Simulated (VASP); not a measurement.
Write the native input for VASP 6.6.1 that does the following.

```
Task                   : single point
Functional             : PBEsol
Potentials or basis    : VASP PAW PBE potentials, release 64 (Na_pv, Se, Sc_sv)
Cutoff                 : 520 eV
k mesh                 : 4 × 4 × 2
Occupations            : fermi-dirac, width 0.05 eV
Spin                   : no spin polarisation
Dipole correction      : no
Further INCAR settings : ALGO = Normal; EDIFF = 1e-06; NBANDS = 40
```

The structure of NaScSe2 lies in POSCAR:

```
NaScSe2
1.0
    3.8631161156      0.0001287387     -0.0000675772
   -0.0000797446      5.5310431906      0.0000255576
   -0.0003514430      0.0000792451      8.4075982735
Na Se Sc
2 4 2
Direct
    0.0014569219      0.0050776361      0.8843637408
    0.5015992123      0.5050677771      0.1036483020
    0.0015987033      0.5050788081      0.8325671700
    0.5014634344      0.0050654430      0.1554495767
    0.0015394629      0.5050736698      0.3914442419
    0.5015251193      0.0050737240      0.5965739047
    0.0014933722      0.0050702412      0.3675036300
    0.5015699175      0.5050731462      0.6205117621
```

One way to write it, as run:

INCAR

```
PREC = Accurate ; ENCUT = 520
EDIFF = 1E-6 ; ISMEAR = -1
SIGMA = 0.05 ; LREAL = False
LASPH = True ; NELM = 80
ALGO = Normal ; ISIF = 2
LWAVE = False ; LCHARG = True
GGA = PS ; LELF = True
LVHAR = True ; NBANDS = 40
```

KPOINTS

```
regular mesh
0
Gamma
  4 4 2
```

Potentials or basis: VASP PAW PBE potentials, release 64 (Na_pv, Se, Sc_sv).

Run with:

```console
$ cat potpaw_PBE.64/Na_pv/POTCAR potpaw_PBE.64/Se/POTCAR potpaw_PBE.64/Sc_sv/POTCAR > POTCAR
$ mpirun -np 1 vasp_std > vasp.out
```

It gave:

| Quantity | Value |
| --- | --- |
| Pressure | 0.2 GPa |
| Largest force | 0.022 eV/Å |
| Band gap on the k mesh | 1.09 eV (least direct gap 1.15 eV) |

Caveat: the PAW data sets were made with another functional, which shifts forces and pressure a little.

It took 2.8 min on 1 thread of Intel Xeon 8259CL (shared host), peak memory 0.34 GiB.
